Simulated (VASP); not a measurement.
# La3Hf2O3 (R-3m) in VASP: notebook

La3Hf2O3 is run at these levels: PBE; tasks: relaxation of shape and atoms at fixed volume.

All numbers are computed with VASP 6.6.1; they aren't measurements. Logs are shortened: lines on timing, memory, paths and dates and some standing lists are left out, and cuts for length are marked.

## Step 1: The cell of the first run

The structure is trigonal, space group R-3m (No. 166). Conventional cell: a = 6.601 Å, b = 6.601 Å, c = 11.712 Å, α = 90.00°, β = 90.00°, γ = 120.00°. Within 3.6 Å of La (site symmetry 2/m) lie 4 O at 2.73 Å and 6 Hf at 3.20 to 3.56 Å and 4 La at 3.30 Å. Within 2.7 Å of Hf (site symmetry 3m) lie 3 O at 2.00 Å and 1 Hf at 2.68 Å. Within 2.7 Å of O (site symmetry 2/m) lie 2 Hf at 2.00 Å.

## Step 2: Relaxation of shape and atoms at fixed volume, PBE (volume scaled by 0.88)

Input file INCAR:

```
SYSTEM = La3Hf2O3
PREC     = Accurate       ! precision mode
ENCUT    = 600            ! plane-wave cutoff, eV
EDIFF    = 1E-6           ! SCF threshold, eV
ISMEAR   = 0              ! smearing method
SIGMA    = 0.1            ! smearing width, eV
LREAL    = .FALSE.        ! projectors in reciprocal space
LASPH    = .TRUE.         ! aspherical terms in the spheres
NELM     = 100            ! most SCF steps
ALGO     = Normal         ! electronic algorithm
ISIF     = 4              ! what is computed and relaxed
LWAVE    = .FALSE.        ! write WAVECAR
LCHARG   = .FALSE.        ! write CHGCAR
GGA      = PE             ! functional
IBRION   = 2              ! ionic algorithm
NSW      = 50             ! ionic steps
EDIFFG   = -0.01          ! ionic threshold
```

Input file KPOINTS:

```
regular mesh
0
G
  6 6 6
  0 0 0
```

Input file POSCAR:

```
La3Hf2O3
1.0
    3.3005470274      1.9055717147      3.9039319756
   -3.3005470274      1.9055717147      3.9039319756
    0.0000000000     -3.8111434294      3.9039319757
La Hf O
3 2 3
Direct
    0.5000000000      0.5000000000      0.0000000000
    0.0000000000      0.5000000000      0.5000000000
    0.5000000000      0.0000000000      0.5000000000
    0.1142954301      0.1142954301      0.1142954301
    0.8857045699      0.8857045699      0.8857045699
    0.0000000000      0.0000000000      0.5000000000
    0.5000000000      0.0000000000      0.0000000000
    0.0000000000      0.5000000000      0.0000000000
```

Potentials or basis: VASP PAW PBE potentials, release 64 (La, Hf_pv, O).

Run with:

```
$ cat potpaw_PBE.64/La/POTCAR potpaw_PBE.64/Hf_pv/POTCAR potpaw_PBE.64/O/POTCAR > POTCAR
$ mpirun -np 1 vasp_std > vasp.out
```

OUTCAR:

```text
SYSTEM = La3Hf2O3
   PREC = Accurate
   ENCUT = 600
   EDIFF = 1E-6
   ISMEAR = 0
   LREAL = .FALSE.
   LASPH = .TRUE.
   NELM = 100
   ISIF = 4
   GGA = PE
   IBRION = 2
   NSW = 50
   EDIFFG = -0.01

 ion  position               nearest neighbor table
   1  0.500  0.500  0.000-   7 2.73   8 2.73   7 2.73   8 2.73   4 3.20   5 3.20   3 3.30   2 3.30
                             2 3.30   3 3.30   4 3.56   4 3.56   5 3.56   5 3.56
   2  0.000  0.500  0.500-   6 2.73   6 2.73   8 2.73   8 2.73   4 3.20   5 3.20   1 3.30   1 3.30
                             3 3.30   3 3.30   5 3.56   4 3.56   4 3.56   5 3.56
   3  0.500  0.000  0.500-   6 2.73   6 2.73   7 2.73   7 2.73   4 3.20   5 3.20   1 3.30   1 3.30
                             2 3.30   2 3.30   5 3.56   4 3.56   4 3.56   5 3.56
   4  0.114  0.114  0.114-   6 2.00   7 2.00   8 2.00   5 2.68   1 3.20   2 3.20   3 3.20   2 3.56
                             3 3.56   2 3.56   3 3.56   1 3.56   1 3.56
   5  0.886  0.886  0.886-   6 2.00   7 2.00   8 2.00   4 2.68   1 3.20   2 3.20   3 3.20   2 3.56
                             3 3.56   3 3.56   2 3.56   1 3.56   1 3.56
   6  0.000  0.000  0.500-   4 2.00   5 2.00   2 2.73   3 2.73   2 2.73   3 2.73
   7  0.500  0.000  0.000-   4 2.00   5 2.00   1 2.73   1 2.73   3 2.73   3 2.73
   8  0.000  0.500  0.000-   4 2.00   5 2.00   1 2.73   1 2.73   2 2.73   2 2.73

  LATTYP: Found a trigonal (rhomboedric) cell.
 ALAT       =     5.4557766734
 COS(alpha) =     0.2680377614

  Lattice vectors:

 A1 = (   3.3005470274,   1.9055717147,   3.9039319756)
 A2 = (  -3.3005470274,   1.9055717147,   3.9039319756)
 A3 = (   0.0000000000,  -3.8111434294,   3.9039319757)

Analysis of symmetry for initial positions (statically):
=====================================================================
 Subroutine PRICEL returns:
 Original cell was already a primitive cell.

 Routine SETGRP: Setting up the symmetry group for a
 trigonal (rhombohedral) supercell.

 Subroutine GETGRP returns: Found 12 space group operations
 (whereof 12 operations were pure point group operations)
 out of a pool of 12 trial point group operations.

The static configuration has the point symmetry D_3d.

Analysis of symmetry for dynamics (positions and initial velocities):
=====================================================================
 Subroutine PRICEL returns:
 Original cell was already a primitive cell.

 Routine SETGRP: Setting up the symmetry group for a
 trigonal (rhombohedral) supercell.

 Subroutine GETGRP returns: Found 12 space group operations
 (whereof 12 operations were pure point group operations)
 out of a pool of 12 trial point group operations.

[... 118 lines left out ...]
   ISIF   =      4    stress and relaxation
   ISYM   =      2    0-nonsym 1-usesym 2-fastsym
   POTIM  = 0.5000    time-step for ionic-motion
   TEBEG  =    0.0;   TEEND  =   0.0 temperature during run
   PSTRESS=    0.0 pullay stress
   NELECT =      71.0000    total number of electrons
   NUPDOWN=      -1.0000    fix difference up-down
   EMIN   =  10.00;   EMAX   =-10.00  energy-range for DOS
   EFERMI =   0.00;   METHOD = LEGACY
   ISMEAR =     0;   SIGMA  =   0.10  broadening in eV -4-tet -1-fermi 0-gaus
   EFERMI_NEDOS =   21; number of points for ismear=-14 and -15
   IALGO  =     38    algorithm
   IMIX   =      4    mixing-type and parameters
     AMIX     =   0.40;   BMIX     =  1.00
     AMIX_MAG =   1.60;   BMIX_MAG =  1.00
  volume/ion in A,a.u.               =      18.42       124.27
  Fermi-wavevector in a.u.,A,eV,Ry     =   1.283530  2.425520 22.414910  1.647449
  Thomas-Fermi vector in A             =   2.415777
   LORBIT       =      0    0 simple, 1 ext, 2 COOP (PROOUT), +10 PAW based schemes
   GGA     = PE    functional components
   LHFCALC =     F    Hartree Fock is set to
   AEXX    =    0.0000 exact exchange contribution
   IVDW    =     0    specifies the selected vdW correction
   LEPSILON=     F    determine dielectric tensor
   LRPA    =     F    only Hartree local field effects (RPA)
 conjugate gradient relaxation of ions
 non-spin polarized calculation
 Gauss-broadening in eV      SIGMA  =   0.10
  energy-cutoff  :      600.00
  volume of cell :      147.32
 maximum number of plane-waves:      4942
 NGX is ok and might be reduce to    48
   NGX = 21   NGY = 21   NGZ = 21

--------------------------------------- Ionic step        1  -------------------------------------------

 number of electron      70.9999996 magnetization

 Free energy of the ion-electron system (eV)
  ---------------------------------------------------
  ext. energy  EPLUGINS =         0.00000000
  ---------------------------------------------------
  free energy    TOTEN  =       -63.36731838 eV

  energy without entropy =      -63.34427980  energy(sigma->0) =      -63.35579909

------------------------ aborting loop because EDIFF is reached ----------------------------------------

  FORCE on cell =-STRESS in cart. coord.  units (eV):
  Direction    XX          YY          ZZ          XY          YZ          ZX
  --------------------------------------------------------------------------------------
  -------------------------------------------------------------------------------------
  Total       13.6964824     13.6964824     12.7232134      0.0000000     -0.0000000     -0.0000000
  in kB      148.9549404    148.9549404    138.3702347      0.0000000     -0.0000000     -0.0000000
  external PRESSURE =     145.4267052 kB  Pullay stress =       0.0000000 kB
[... 155 lines left out ...]
--------------------------------------- Ionic step        5  -------------------------------------------

 number of electron      70.9999996 magnetization

 Free energy of the ion-electron system (eV)
  ---------------------------------------------------
  ext. energy  EPLUGINS =         0.00000000
  ---------------------------------------------------
  free energy    TOTEN  =       -63.36946241 eV

  energy without entropy =      -63.34659345  energy(sigma->0) =      -63.35802793

 E-fermi :   9.0193     XC(G=0): -11.0174

 val. band max:        9.0172564009   @ k =  -0.1667   0.1667   0.0000
 cond. band min:       9.0223387927   @ k =  -0.1667   0.3333   0.1667
 fundamental gap:      0.0050823919
 Fermi energy:         9.0192595072

 k-point     1 :       0.0000    0.0000    0.0000
  band No.  band energies     occupation
      1     -23.8702      2.00000
      2     -23.4549      2.00000
      3     -23.4549      2.00000
      4     -22.2361      2.00000
      5     -22.1794      2.00000
      6     -22.1794      2.00000
[... 1069 lines left out ...]
     41      10.4469      0.00000
     42      10.5505      0.00000

 [... further k-points ...]
[... 5 lines left out ...]
  --------------------------------------------------------------------------------------
  -------------------------------------------------------------------------------------
  Total       13.2194514     13.2194514     13.2129701     -0.0000000     -0.0000000      0.0000000
  in kB      143.7670300    143.7670300    143.6965434     -0.0000000     -0.0000000      0.0000000
  external PRESSURE =     143.7435345 kB  Pullay stress =       0.0000000 kB
[... 23 lines left out ...]
  FREE ENERGIE OF THE ION-ELECTRON SYSTEM (eV)
  ---------------------------------------------------
  free  energy   TOTEN  =       -63.3694624101 eV

  energy  without entropy=      -63.3465934491  energy(sigma->0) =      -63.35802793

 reached required accuracy - stopping structural energy minimisation
```

OSZICAR:

```text
N       E                     dE             d eps       ncg     rms          rms(c)
DAV:   1     0.994027003895E+03    0.99403E+03   -0.30458E+04  2832   0.275E+03
DAV:   2     0.220661459389E+03   -0.77337E+03   -0.75520E+03  3512   0.513E+02
DAV:   3    -0.816930083918E+01   -0.22883E+03   -0.22463E+03  4528   0.275E+02
DAV:   4    -0.629693755048E+02   -0.54800E+02   -0.53733E+02  5156   0.118E+02
[... 38 lines left out ...]
DAV:   1    -0.633694358673E+02   -0.76379E-05   -0.22571E-02  3210   0.139E+00    0.129E-01
DAV:   2    -0.633695026234E+02   -0.66756E-04   -0.18969E-03  4670   0.451E-01    0.563E-02
DAV:   3    -0.633694728717E+02    0.29752E-04   -0.93177E-05  4896   0.877E-02    0.375E-02
DAV:   4    -0.633694625452E+02    0.10327E-04   -0.31205E-05  5000   0.450E-02    0.143E-02
DAV:   5    -0.633694624101E+02    0.13509E-06   -0.16090E-06  2336   0.111E-02
   5 F= -.63369462E+02 E0= -.63358028E+02  d E =-.581045E-03
```

CONTCAR:

```text
La3Hf2O3
   1.00000000000000
     3.3083376788779835    1.9100696493983913    3.8855672463285247
    -3.3083376788779835    1.9100696493983913    3.8855672463285247
    -0.0000000000000000   -3.8201392988361191    3.8855672464472919
  La              Hf              O
     3     2     3
Direct
     0.5000000000000000    0.5000000000000000    0.0000000000000000
     0.0000000000000000    0.5000000000000000    0.5000000000000000
     0.5000000000000000    0.0000000000000000    0.5000000000000000
     0.1144270888587233    0.1144270888587233    0.1144270888587226
     0.8855729111412766    0.8855729111412766    0.8855729111412775
     0.0000000000000000    0.0000000000000000    0.5000000000000000
     0.5000000000000000    0.0000000000000000    0.0000000000000000
     0.0000000000000000    0.5000000000000000    0.0000000000000000

  0.00000000E+00  0.00000000E+00  0.00000000E+00
  0.00000000E+00  0.00000000E+00  0.00000000E+00
  0.00000000E+00  0.00000000E+00  0.00000000E+00
  0.00000000E+00  0.00000000E+00  0.00000000E+00
  0.00000000E+00  0.00000000E+00  0.00000000E+00
  0.00000000E+00  0.00000000E+00  0.00000000E+00
  0.00000000E+00  0.00000000E+00  0.00000000E+00
  0.00000000E+00  0.00000000E+00  0.00000000E+00
```

Wall time 16 min (1 thread of Intel Xeon Platinum 8488C (Sapphire Rapids), shared host); peak memory 0.52 GiB.

What came out:

```
Free energy                  : -63.3695 eV
Energy gained by relaxing    : 0.3 meV/atom
Ionic steps                  : 5
Pressure after relaxing      : 14.4 GPa
Largest force after relaxing : 0.004 eV/Å
```

Forces on the atoms (eV/Å):
```
La   0.000  0.000  0.000
La   0.000  0.000  0.000
La   0.000  0.000  0.000
Hf   0.000  0.000 -0.004
Hf   0.000  0.000  0.004
O    0.000  0.000  0.000
O    0.000  0.000  0.000
O    0.000  0.000  0.000
```

Step by step:
```tsv
step	energy change (eV)	largest force (eV/Å)	pressure (GPa)	volume (Å³)
1	0.0000	0.0875	14.54	147.32
2	-0.0012	0.1718	14.35	147.32
3	-0.0016	0.0900	14.41	147.32
4	-0.0021	0.0214	14.38	147.32
5	-0.0021	0.0037	14.37	147.32
```

Final structure:
```
La Hf O
1.0
     3.30834    1.91007    3.88557
    -3.30834    1.91007    3.88557
     0.00000   -3.82014    3.88557
La Hf O
3 2 3
Direct
  0.50000 0.50000 0.00000
  0.00000 0.50000 0.50000
  0.50000 0.00000 0.50000
  0.11443 0.11443 0.11443
  0.88557 0.88557 0.88557
  0.00000 0.00000 0.50000
  0.50000 0.00000 0.00000
  0.00000 0.50000 0.00000
```

Caveat: the cell differs from its parent crystal (volume scaled by 0.88); spin-orbit coupling is left out, which moves the levels of the heavy elements; an odd number of electrons without spin polarisation forces a metal; a magnetic or distorted state may lie lower.

## Step 3: Relaxation of shape and atoms at fixed volume, PBE (volume scaled by 0.97)

Input file INCAR:

```
SYSTEM = La3Hf2O3
ALGO = Normal ; EDIFF = 1E-7
EDIFFG = -0.01 ; ENCUT = 600
GGA = PE ; IBRION = 2
ISIF = 4 ; ISMEAR = 0
LASPH = .True. ; LCHARG = .False.
LREAL = .False. ; LWAVE = .False.
NELM = 100 ; NSW = 50
PREC = Accurate ; SIGMA = 0.1
```

Input file KPOINTS:

```
k-points
0
Gamma
  6 6 6
  0 0 0
```

Input file POSCAR:

```
La3Hf2O3
1.0
    3.3853206560      1.9545157920      4.0903788275
   -3.3853206560      1.9545157920      4.0903788275
    0.0000000000     -3.9090315840      4.0903788275
La Hf O
3 2 3
Direct
    0.5000000000      0.5000000000      0.0000000000
    0.0000000000      0.5000000000      0.5000000000
    0.5000000000      0.0000000000      0.5000000000
    0.1143584587      0.1143584587      0.1143584587
    0.8856415413      0.8856415413      0.8856415413
    0.0000000000      0.0000000000      0.5000000000
    0.5000000000      0.0000000000      0.0000000000
    0.0000000000      0.5000000000      0.0000000000
```

Potentials or basis: VASP PAW PBE potentials, release 64 (La, Hf_pv, O).

Run with:

```
$ cat potpaw_PBE.64/La/POTCAR potpaw_PBE.64/Hf_pv/POTCAR potpaw_PBE.64/O/POTCAR > POTCAR
$ mpirun -np 1 vasp_std > vasp.out
```

OUTCAR:

```text
SYSTEM = La3Hf2O3
   EDIFF = 1E-7
   EDIFFG = -0.01
   ENCUT = 600
   GGA = PE
   IBRION = 2
   ISIF = 4
   ISMEAR = 0
   LASPH = .True.
   LREAL = .False.
   NELM = 100
   NSW = 50
   PREC = Accurate

 ion  position               nearest neighbor table
   1  0.500  0.500  0.000-   4 3.32   5 3.32   2 3.39   3 3.39   3 3.39   2 3.39   4 3.66   5 3.66
                             4 3.66   5 3.66
   2  0.000  0.500  0.500-   4 3.32   5 3.32   1 3.39   1 3.39   3 3.39   3 3.39   4 3.66   5 3.66
                             4 3.66   5 3.66
   3  0.500  0.000  0.500-   4 3.32   5 3.32   1 3.39   1 3.39   2 3.39   2 3.39   4 3.66   4 3.66
                             5 3.66   5 3.66
   4  0.114  0.114  0.114-   6 2.06   7 2.06   8 2.06   5 2.81   1 3.32   2 3.32   3 3.32   2 3.66
                             3 3.66   2 3.66   3 3.66   1 3.66   1 3.66
   5  0.886  0.886  0.886-   6 2.06   7 2.06   8 2.06   4 2.81   1 3.32   2 3.32   3 3.32   3 3.66
                             3 3.66   2 3.66   2 3.66   1 3.66   1 3.66
[... 374 lines left out ...]
  ext. energy  EPLUGINS =         0.00000000
  ---------------------------------------------------
  free energy    TOTEN  =       -64.12400877 eV

  energy without entropy =      -64.09388853  energy(sigma->0) =      -64.10894865

 E-fermi :   8.0475     XC(G=0): -10.5553

 val. band max:        8.0403330599   @ k =  -0.1667   0.1667   0.0000
 cond. band min:       8.0659785977   @ k =   0.3333   0.3333   0.1667
 fundamental gap:      0.0256455377
 Fermi energy:         8.0475113710

 k-point     1 :       0.0000    0.0000    0.0000
  band No.  band energies     occupation
      1     -24.9431      2.00000
      2     -24.6339      2.00000
      3     -24.6339      2.00000
      4     -23.3618      2.00000
      5     -23.3618      2.00000
      6     -23.3120      2.00000
[... 1069 lines left out ...]
     41       9.3355      0.00000
     42       9.4423      0.00000

 [... further k-points ...]
[... 5 lines left out ...]
  --------------------------------------------------------------------------------------
  -------------------------------------------------------------------------------------
  Total        2.3583128      2.3583128      2.3542165      0.0000000     -0.0000000      0.0000000
  in kB       23.2679552     23.2679552     23.2275398      0.0000000     -0.0000000      0.0000000
  external PRESSURE =      23.2544834 kB  Pullay stress =       0.0000000 kB
[... 23 lines left out ...]
  FREE ENERGIE OF THE ION-ELECTRON SYSTEM (eV)
  ---------------------------------------------------
  free  energy   TOTEN  =       -64.1240087741 eV

  energy  without entropy=      -64.0938885271  energy(sigma->0) =      -64.10894865

 reached required accuracy - stopping structural energy minimisation
```

CONTCAR:

```text
La3Hf2O3
   1.00000000000000
     3.3914500706211608    1.9580546111787704    4.0756069917893152
    -3.3914500706211608    1.9580546111787704    4.0756069917893152
     0.0000000000000000   -3.9161092223575409    4.0756069917893152
  La              Hf              O
     3     2     3
Direct
     0.5000000000000000    0.5000000000000000    0.0000000000000000
     0.0000000000000000    0.5000000000000000    0.5000000000000000
     0.5000000000000000    0.0000000000000000    0.5000000000000000
     0.1144359076579279    0.1144359076579279    0.1144359076579279
     0.8855640923420720    0.8855640923420720    0.8855640923420720
     0.0000000000000000    0.0000000000000000    0.5000000000000000
     0.5000000000000000    0.0000000000000000    0.0000000000000000
     0.0000000000000000    0.5000000000000000    0.0000000000000000

  0.00000000E+00  0.00000000E+00  0.00000000E+00
  0.00000000E+00  0.00000000E+00  0.00000000E+00
  0.00000000E+00  0.00000000E+00  0.00000000E+00
  0.00000000E+00  0.00000000E+00  0.00000000E+00
  0.00000000E+00  0.00000000E+00  0.00000000E+00
  0.00000000E+00  0.00000000E+00  0.00000000E+00
  0.00000000E+00  0.00000000E+00  0.00000000E+00
  0.00000000E+00  0.00000000E+00  0.00000000E+00
```

It took 23 min on 1 thread of Intel Xeon Platinum 8488C (Sapphire Rapids), shared host; peak memory 0.54 GiB.

What came out:

| Item | Value |
| --- | --- |
| Free energy | -64.1240 eV |
| Energy gained by relaxing | 0.1 meV/atom |
| Ionic steps | 5 |
| Pressure after relaxing | 2.3 GPa |

Step by step:
```tsv
step	energy change (eV)	largest force (eV/Å)	pressure (GPa)	volume (Å³)
1	0.0000	0.0484	2.43	162.39
2	-0.0010	0.0644	2.33	162.39
3	-0.0010	0.0551	2.34	162.39
4	-0.0012	0.0132	2.33	162.39
5	-0.0012	0.0019	2.33	162.39
```

Final structure:
```
La Hf O
1.0
     3.39145    1.95805    4.07561
    -3.39145    1.95805    4.07561
     0.00000   -3.91611    4.07561
La Hf O
3 2 3
Direct
  0.50000 0.50000 0.00000
  0.00000 0.50000 0.50000
  0.50000 0.00000 0.50000
  0.11444 0.11444 0.11444
  0.88556 0.88556 0.88556
  0.00000 0.00000 0.50000
  0.50000 0.00000 0.00000
  0.00000 0.50000 0.00000
```

Levels at points of the mesh, in eV from the Fermi level:
```tsv
k point	band 33	band 34	band 35	band 36	band 37	band 38
(0.00, 0.00, 0.00)	-1.97	-1.29	-1.29	0.08	0.67	0.67
(0.50, 0.00, 0.00)	-1.14	-0.89	-0.85	0.07	0.58	0.69
(0.50, 0.50, 0.00)	-1.07	-0.73	0.11	0.20	0.73	0.91
(0.50, 0.50, 0.50)	-0.44	-0.44	-0.28	-0.28	0.80	0.96
```

Caveat: the cell differs from its parent crystal (volume scaled by 0.97); spin-orbit coupling is left out, which moves the levels of the heavy elements; an odd number of electrons without spin polarisation forces a metal; a magnetic or distorted state may lie lower.
